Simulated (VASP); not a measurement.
Calculation: PBEsol GGA, VASP's PBE PAW potentials (set 64) (plane waves; VASP).

VASP input:

KPOINTS:
```
Automatic mesh
0
Gamma
9 9 5
0 0 0
```

**INCAR**
```
! general
SYSTEM   = ZnO
PREC     = Accurate
ENCUT    = 520
LREAL    = .FALSE.   ! projection in real space or not
LASPH    = .TRUE.   ! aspherical one-centre terms

! electronic loop
EDIFF    = 1E-7
NELM     = 100   ! most electronic steps
ALGO     = Normal
LMAXMIX  = 4   ! l cut-off of mixed one-centre charges

! smearing
ISMEAR   = 0
SIGMA    = 0.01

! functional
GGA      = PS   ! PBEsol

! ions
ISIF     = 2   ! forces and stress, cell fixed

! output
LWAVE    = .FALSE.
LCHARG   = .FALSE.

! other
LCALCPOL = .TRUE.
DIPOL    = 0.123 0.137 0.151
```

POSCAR:
```
ZnO
1
    1.6189622466    -2.8041252995     0.0000000000
    1.6189622466     2.8041252995    -0.0000000000
   -0.0000000000     0.0000000000     5.2237711021
Zn O
2 2
Direct
  0.6666670000   0.3333330000   0.4712658120
  0.3333330000   0.6666670000  -0.0287341880
  0.6666670000   0.3333330000   0.9107341880
  0.3333330000   0.6666670000   0.4107341880
```

POTCAR, in this order: Zn O (PBE.64 set). Program: vasp_std.

Output of the run:

OUTCAR:
```
 ion  position               nearest neighbor table
   1  0.667  0.333  0.471-   4 1.90   4 1.90   4 1.90   3 2.30
   2  0.333  0.667  0.971-   3 1.90   3 1.90   3 1.90   4 2.30
   3  0.667  0.333  0.911-   2 1.90   2 1.90   2 1.90   1 2.30
   4  0.333  0.667  0.411-   1 1.90   1 1.90   1 1.90   2 2.30
  LATTYP: Found a hexagonal cell.
 ALAT       =     3.2379248681
 C/A-ratio  =     1.6133083116
 Subroutine PRICEL returns:
 Original cell was already a primitive cell.
 Subroutine GETGRP returns: Found 12 space group operations
The static configuration has the point symmetry C_3v.
 The point group associated with its full space group is C_6v.
The dynamic configuration has the point symmetry C_3v.
 Subroutine INISYM returns: Found 12 space group operations
 Subroutine IBZKPT returns following result:
 Found     36 irreducible k-points:

 Following reciprocal coordinates:
            Coordinates               Weight
  0.000000  0.000000  0.000000      1.000000
  0.111111  0.000000  0.000000      6.000000
  0.222222  0.000000  0.000000      6.000000
  0.333333  0.000000  0.000000      6.000000
  0.444444  0.000000  0.000000      6.000000
  0.111111  0.111111  0.000000      6.000000
  0.222222  0.111111  0.000000     12.000000
  0.333333  0.111111  0.000000     12.000000
  0.444444  0.111111  0.000000      6.000000
  0.222222  0.222222  0.000000      6.000000
  0.333333  0.222222  0.000000     12.000000
  0.333333  0.333333  0.000000      2.000000
  0.000000  0.000000  0.200000      2.000000
  0.111111  0.000000  0.200000     12.000000
  0.222222  0.000000  0.200000     12.000000
  0.333333  0.000000  0.200000     12.000000
  0.444444  0.000000  0.200000     12.000000
  0.111111  0.111111  0.200000     12.000000
  0.222222  0.111111  0.200000     24.000000
  0.333333  0.111111  0.200000     24.000000
...
```

File OSZICAR:
```
       N       E                     dE             d eps       ncg     rms          rms(c)
DAV:   1     0.282856783345E+03    0.28286E+03   -0.19166E+04  1600   0.240E+03
DAV:   2     0.834825922654E+01   -0.27451E+03   -0.26422E+03  1674   0.439E+02
DAV:   3    -0.214402613463E+02   -0.29789E+02   -0.29398E+02  1812   0.153E+02
DAV:   4    -0.220286124814E+02   -0.58835E+00   -0.58762E+00  1770   0.229E+01
DAV:   5    -0.220330608883E+02   -0.44484E-02   -0.44479E-02  1866   0.193E+00    0.157E+01
DAV:   6    -0.189856752767E+02    0.30474E+01   -0.10601E+01  2934   0.745E+01    0.101E+01
DAV:   7    -0.191406048172E+02   -0.15493E+00   -0.25803E+00  1622   0.189E+01    0.586E+00
DAV:   8    -0.191505564981E+02   -0.99517E-02   -0.79479E-01  2300   0.842E+00    0.186E+00
DAV:   9    -0.190919020265E+02    0.58654E-01   -0.16163E-01  2478   0.718E+00    0.404E-01
DAV:  10    -0.190939579881E+02   -0.20560E-02   -0.53086E-02  1614   0.175E+00    0.145E-01
DAV:  11    -0.190938800870E+02    0.77901E-04   -0.19538E-03  2172   0.620E-01    0.408E-02
DAV:  12    -0.190939067696E+02   -0.26683E-04   -0.14615E-04  2436   0.262E-01    0.238E-02
DAV:  13    -0.190939052704E+02    0.14992E-05   -0.25954E-05  2170   0.801E-02    0.947E-03
DAV:  14    -0.190939057373E+02   -0.46691E-06   -0.49271E-06  1728   0.274E-02    0.509E-03
DAV:  15    -0.190939052285E+02    0.50877E-06   -0.10299E-06  2020   0.952E-03    0.105E-03
DAV:  16    -0.190939051634E+02    0.65104E-07   -0.13447E-07  1062   0.454E-03
   1 F= -.19093905E+02 E0= -.19093905E+02  d E =-.505985E-73
```

### OUTCAR
```
------------------------ aborting loop because EDIFF is reached ----------------------------------------
  FORCE on cell =-STRESS in cart. coord.  units (eV):
  Direction    XX          YY          ZZ          XY          YZ          ZX
  --------------------------------------------------------------------------------------
  Total        2.6871358      2.6871366     -1.6566530      0.0000000      0.0000000      0.0000000
  in kB       90.7720050     90.7720330    -55.9620828      0.0000000      0.0000000      0.0000000
  external PRESSURE =      41.8606518 kB  Pullay stress =       0.0000000 kB
  volume of cell :       47.43
      direct lattice vectors                 reciprocal lattice vectors
     1.618962247 -2.804125299  0.000000000     0.308839815 -0.178308723  0.000000000
     1.618962247  2.804125299  0.000000000     0.308839815  0.178308723  0.000000000
     0.000000000  0.000000000  5.223771102     0.000000000  0.000000000  0.191432584
 POSITION                                       TOTAL-FORCE (eV/Angst)
 -----------------------------------------------------------------------------------
      1.61896     -0.93471      2.46178        -0.000000     -0.000000      0.628521
      1.61896      0.93471      5.07367        -0.000000      0.000000      0.628521
      1.61896     -0.93471      4.75747        -0.000000     -0.000000     -0.628521
      1.61896      0.93471      2.14558         0.000000      0.000000     -0.628521
 -----------------------------------------------------------------------------------
    total drift:                               -0.000002      0.001566     -0.003237
  FREE ENERGIE OF THE ION-ELECTRON SYSTEM (eV)
  ---------------------------------------------------
  free  energy   TOTEN  =       -19.0939051634 eV

  energy  without entropy=      -19.0939051634  energy(sigma->0) =      -19.09390516

            Ionic dipole moment: p[ion]=(   -15.15349    -1.41328     9.41945 ) |e| Angst

 Total electronic dipole moment: p[elc]=(    -0.00000     0.00001     5.17850 ) |e| Angst
```
(Selected blocks of OUTCAR.)

The compound is ZnO in the wurtzite structure. It was relaxed first.
